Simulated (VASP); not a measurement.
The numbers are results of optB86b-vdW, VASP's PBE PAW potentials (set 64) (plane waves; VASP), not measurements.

VASP input:

File POSCAR:
```
Dy
1.0
  1.7873742845  -3.0958228759   0.0000000000
  1.7873742845   3.0958228759   0.0000000000
  0.0000000000   0.0000000000   5.5223296067
Dy
2
Cartesian
  1.7873742845   1.0319430225   1.3805824017
  1.7873742845  -1.0319430225   4.1417472050
```

INCAR:
```
! general
SYSTEM    =  Dy
PREC      =  Accurate
ENCUT     =  520   ! plane-wave cut-off (eV)
LREAL     =  F   ! projection in real space or not
LASPH     =  T

! electronic loop
EDIFF     =  1E-7
NELM      =  100
ALGO      =  Normal
LMAXMIX   =  6

! smearing
ISMEAR    =  1
SIGMA     =  0.1

! functional
GGA       =  MK
LUSE_VDW  =  T
AGGAC     =  0.0
PARAM1    =  0.1234
PARAM2    =  1.0

! ions
IBRION    =  2   ! conjugate gradients
NSW       =  30
ISIF      =  4
EDIFFG    =  -0.01   ! ionic stop

! output
LWAVE     =  F
LCHARG    =  F
```

File KPOINTS:
```
Automatic mesh
0
Gamma
12 12 7
0 0 0
```

POTCAR, in this order: Dy_3 (PBE.64 set). Program: vasp_std.

Output

**OSZICAR**
```
       N       E                     dE             d eps       ncg     rms          rms(c)
DAV:   1     0.573821282430E+02    0.57382E+02   -0.88038E+03  1976   0.125E+03
DAV:   2    -0.575581337954E+00   -0.57958E+02   -0.56974E+02  1986   0.318E+02
DAV:   3    -0.398323814467E+01   -0.34077E+01   -0.31454E+01  2703   0.422E+01
DAV:   4    -0.411298763144E+01   -0.12975E+00   -0.12561E+00  2597   0.898E+00
DAV:   5    -0.411745275484E+01   -0.44651E-02   -0.44582E-02  2774   0.119E+00    0.242E+01
DAV:   6    -0.412874267535E+01   -0.11290E-01   -0.20899E-02  3073   0.137E+00    0.145E+01
DAV:   7    -0.414271475504E+01   -0.13972E-01   -0.38575E-02  2971   0.192E+00    0.246E-01
DAV:   8    -0.414265100461E+01    0.63750E-04   -0.20829E-03  2456   0.370E-01    0.758E-02
DAV:   9    -0.414269175657E+01   -0.40752E-04   -0.22961E-04  2395   0.130E-01    0.325E-02
DAV:  10    -0.414268783487E+01    0.39217E-05   -0.51389E-05  2584   0.583E-02    0.495E-02
DAV:  11    -0.414268835316E+01   -0.51829E-06   -0.88695E-06  2376   0.229E-02    0.157E-03
DAV:  12    -0.414268860149E+01   -0.24833E-06   -0.70429E-07  2708   0.790E-03    0.437E-03
DAV:  13    -0.414268849291E+01    0.10858E-06   -0.80510E-08  1468   0.245E-03    0.685E-04
DAV:  14    -0.414268848795E+01    0.49579E-08   -0.14790E-08  1398   0.141E-03
   1 F= -.41426885E+01 E0= -.41425822E+01  d E =-.414269E+01
       N       E                     dE             d eps       ncg     rms          rms(c)
DAV:   1    -0.414728345007E+01   -0.45950E-02   -0.16785E-01  1976   0.311E+00    0.264E-01
DAV:   2    -0.414515172967E+01    0.21317E-02   -0.36191E-03  2576   0.651E-01    0.162E-01
DAV:   3    -0.414415798165E+01    0.99375E-03   -0.11797E-03  2520   0.285E-01    0.837E-02
DAV:   4    -0.414416565464E+01   -0.76730E-05   -0.21696E-04  2840   0.113E-01    0.414E-02
DAV:   5    -0.414416621018E+01   -0.55554E-06   -0.47446E-06  2644   0.168E-02    0.144E-02
DAV:   6    -0.414416594364E+01    0.26655E-06   -0.81347E-07  2668   0.697E-03    0.247E-03
DAV:   7    -0.414416592226E+01    0.21374E-07   -0.76926E-08  1238   0.263E-03
   2 F= -.41441659E+01 E0= -.41441148E+01  d E =-.147743E-02
       N       E                     dE             d eps       ncg     rms          rms(c)
DAV:   1    -0.414637925253E+01   -0.22133E-02   -0.99538E-02  1976   0.240E+00    0.203E-01
DAV:   2    -0.414509720807E+01    0.12820E-02   -0.21554E-03  2566   0.503E-01    0.125E-01
DAV:   3    -0.414450917759E+01    0.58803E-03   -0.68695E-04  2525   0.217E-01    0.685E-02
DAV:   4    -0.414451243434E+01   -0.32568E-05   -0.12888E-04  2881   0.873E-02    0.328E-02
DAV:   5    -0.414451268914E+01   -0.25479E-06   -0.26868E-06  2601   0.128E-02    0.978E-03
DAV:   6    -0.414451251774E+01    0.17140E-06   -0.49975E-07  2661   0.546E-03    0.154E-03
DAV:   7    -0.414451250185E+01    0.15880E-07   -0.49129E-08  1163   0.208E-03
   3 F= -.41445125E+01 E0= -.41444070E+01  d E =-.182401E-02
```

**OUTCAR**
```
------------------------ aborting loop because EDIFF is reached ----------------------------------------
  FORCE on cell =-STRESS in cart. coord.  units (eV):
  Direction    XX          YY          ZZ          XY          YZ          ZX
  --------------------------------------------------------------------------------------
  Total       -0.0597748     -0.0597748     -0.0589607      0.0000000      0.0000000      0.0000000
  in kB       -1.5670580     -1.5670578     -1.5457138      0.0000000      0.0000000      0.0000000
  external PRESSURE =      -1.5599432 kB  Pullay stress =       0.0000000 kB
  volume of cell :       61.11
      direct lattice vectors                 reciprocal lattice vectors
     1.778319426 -3.080139404  0.000000000     0.281164336 -0.162330315 -0.000000000
     1.778319426  3.080139404 -0.000000000     0.281164336  0.162330315  0.000000000
     0.000000000 -0.000000000  5.578710045     0.000000000  0.000000000  0.179252908
 POSITION                                       TOTAL-FORCE (eV/Angst)
 -----------------------------------------------------------------------------------
      1.77832      1.02672      1.39468        -0.000000     -0.000000      0.000000
      1.77832     -1.02672      4.18403         0.000000      0.000000      0.000000
 -----------------------------------------------------------------------------------
    total drift:                               -0.000002      0.000099     -0.000011
  FREE ENERGIE OF THE ION-ELECTRON SYSTEM (eV)
  ---------------------------------------------------
  free  energy   TOTEN  =        -4.1445125019 eV

  energy  without entropy=       -4.1441959030  energy(sigma->0) =       -4.14440697

 reached required accuracy - stopping structural energy minimisation
```
(Selected blocks of OUTCAR.)

### CONTCAR
```
Dy
   1.00000000000000
     1.7783194258481556   -3.0801394044796067    0.0000000000000000
     1.7783194258481556    3.0801394044796067   -0.0000000000000000
     0.0000000000000000   -0.0000000000000000    5.5787100453038665
  Dy
     2
Direct
     0.3333330000000032    0.6666669999999968    0.2500000000000000
     0.6666669999999968    0.3333330000000032    0.7500000000000000
```

**OUTCAR**
```
 val. band max:        3.2076108482   @ k =   0.2500   0.2500   0.4286

 cond. band min:       3.2158668378   @ k =   0.2500   0.0000   0.0000


 Fermi energy:         3.2148941388

 k-point     1 :       0.0000    0.0000    0.0000
  band No.  band energies     occupation
      1     -20.3839      2.00000
      2     -19.7366      2.00000
      3     -19.7366      2.00000
      4     -19.6149      2.00000
      5     -19.6149      2.00000
      6     -19.5683      2.00000
      7      -1.9509      2.00000
      8       0.9890      2.00000
      9       4.6501     -0.00000
     10       5.0505     -0.00000
     11       5.0505     -0.00000
     12       5.4211      0.00000
     13       5.7838      0.00000

 k-point     2 :       0.0833   -0.0000    0.0000
  band No.  band energies     occupation
      1     -20.3672      2.00000
      2     -19.7713      2.00000
      3     -19.7484      2.00000
      4     -19.6517      2.00000
      5     -19.6192      2.00000
      6     -19.5763      2.00000
      7      -1.7773      2.00000
      8       1.1569      2.00000
      9       4.4194     -0.00000
     10       4.6376     -0.00000
     11       5.2152      0.00000
     12       5.5744      0.00000
     13       5.7369      0.00000

 k-point     3 :       0.1667    0.0000    0.0000
  band No.  band energies     occupation
      1     -20.3193      2.00000
      2     -19.8660      2.00000
      3     -19.7795      2.00000
      4     -19.7494      2.00000
      5     -19.6321      2.00000
      6     -19.6002      2.00000
      7      -1.2836      2.00000
      8       1.6015      2.00000
      9       3.8568     -0.00000
     10       4.0286     -0.00000
     11       5.1355     -0.00000
     12       5.6856      0.00000
     13       5.7013      0.00000

 k-point     4 :       0.2500    0.0000    0.0000
  band No.  band energies     occupation
      1     -20.2469      2.00000
      2     -19.9956      2.00000
      3     -19.8764      2.00000
...
```

The 4f electrons are frozen in the core of the lanthanide potential, so 4f levels and their magnetism are missing. Dy is a metal: the band maximum and minimum listed are only mesh levels next to the Fermi energy, not the edges of a gap.

The crystal is Dy in the hcp structure. This run relaxes the cell's shape and the atoms at fixed volume, so the final cell isn't the equilibrium one and some pressure remains. Symmetry was kept, so distortions that lower it aren't found.
